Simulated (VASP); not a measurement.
Given:

```
CsF6Sb
1.0
    3.91351     2.25947     2.67964
   -3.91351     2.25947     2.67964
    0.00000    -4.51894     2.67964
Cs Sb F
1 1 6
Direct
  0.50000   0.50000   0.50000
  0.00000   0.00000   0.00000
  0.69557   0.07819   0.81084
  0.30443   0.92181   0.18916
  0.81084   0.69557   0.07819
  0.18916   0.30443   0.92181
  0.07819   0.81084   0.69557
  0.92181   0.18916   0.30443
```

Calculation: LDA (Ceperley-Alder, Perdew-Zunger), VASP's LDA PAW potentials (set 64) (plane waves; VASP). Run with 400 eV cut-off, 5×5×5 Γ-centred mesh, Gaussian smearing of 0.010 eV, potentials Cs_sv Sb F.

At this cut-off the stress carries a Pulay error, which pulls relaxed volumes low. Energy and stress use the plane-wave basis of the starting cell.

Q: The ions, cell shape and volume are relaxed. Which structure does the run end with?

A: 
```
CsF6Sb
1.0
    3.70036     2.13640     2.51661
   -3.70036     2.13640     2.51661
    0.00000    -4.27281     2.51661
Cs Sb F
1 1 6
Cartesian
  0.00000   0.00000   3.77491
  0.00000   0.00000   0.00000
  2.19103  -1.87374   3.91859
 -2.19103   1.87374   3.63124
  0.52719   2.83436   3.91859
 -0.52719  -2.83436   3.63124
 -2.71823  -0.96062   3.91859
  2.71823   0.96062   3.63124
```
Space group R-3 (148), at a tolerance of 0.03 Å.

Q: How do energy and volume change from the first to the last step?

A: The energy (σ→0) changes by -85.0 meV/atom and the volume by -16.0 %, in 32 ionic steps.

The structure comes from a computed database's CsSbF6 entry (R-3); how it stands against other phases isn't given here. This run relaxes it. Symmetry was kept, so distortions that lower it aren't found. The run is one of a series of settings (EDIFFG = -0.01, IBRION = 2, ISIF = 3, NSW = 50 against the base run), some of them coarse on purpose.
